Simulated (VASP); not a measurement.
Wanted: the native input for a VASP 6.6.1 run.

```yaml
Task: single point
Functional: PBE
Dispersion: D3(BJ)
Potentials_or_basis: VASP PAW PBE potentials, release 64 (Lu, Te, Cl)
Cutoff: 520 eV
k_mesh: 9 × 9 × 1
Occupations: gaussian, width 0.02 eV
Spin: no spin polarisation
Dipole_correction: yes
Further_INCAR_settings: ALGO = Normal; EDIFF = 1e-06; NBANDS = 26
```

The structure of LuTeCl lies in POSCAR:

```
LuTeCl
1.0
    3.9507725049      0.0000000000      0.0000000000
   -1.9753862524      3.4214693538      0.0000000000
    0.0000000000      0.0000000000     32.0000000000
Lu Te Cl
1 1 1
Direct
    0.0000000000      0.0000000000      0.4989667792
    0.3333333333      0.6666666667      0.5555017876
    0.3333333333      0.6666666667      0.4455314332
```

The cell was built by a generator and needn't be a form met in nature.

These files were run (other wordings do the same):

INCAR

```
ALGO     = Normal         # electronic algorithm
DIPOL    = 0.5 0.5 0.500
EDIFF    = 1E-6           # SCF threshold, eV
ENCUT    = 520            # plane-wave cutoff, eV
GGA      = PE             # functional
IDIPOL   = 3            
ISIF     = 2              # what is computed and relaxed
ISMEAR   = 0              # smearing method
IVDW     = 12             # dispersion correction
LASPH    = T              # aspherical terms in the spheres
LCHARG   = T              # write CHGCAR
LDIPOL   = T            
LELF     = T              # ELF
LREAL    = F              # projectors in reciprocal space
LVACPOTAV= T            
LVHAR    = T            
LWAVE    = F              # write WAVECAR
NBANDS   = 26             # bands
NELM     = 100            # most SCF steps
PREC     = Accurate       # precision mode
SIGMA    = 0.02           # smearing width, eV
```

KPOINTS

```
k-points
0
Gamma
  9 9 1
```

Potentials or basis: VASP PAW PBE potentials, release 64 (Lu, Te, Cl).

Run with:

```bash
$ cat potpaw_PBE.64/Lu/POTCAR potpaw_PBE.64/Te/POTCAR potpaw_PBE.64/Cl/POTCAR > POTCAR
$ mpirun -np 1 vasp_std > vasp.out
```

It gave:

```
Largest force                          : 0.054 eV/Å
Band gap on the k mesh                 : 1.05 eV, indirect (least direct gap 1.53 eV)
Dispersion energy per atom             : -0.220 eV
Ionisation potential of the upper face : 5.66 eV
```

Caveat: spin-orbit coupling is left out, which moves the levels of the heavy elements.

Wall time 6 min on 1 thread of AMD EPYC 7R43 64-Core Processor (Zen 3) (shared host), peak memory 0.54 GiB.
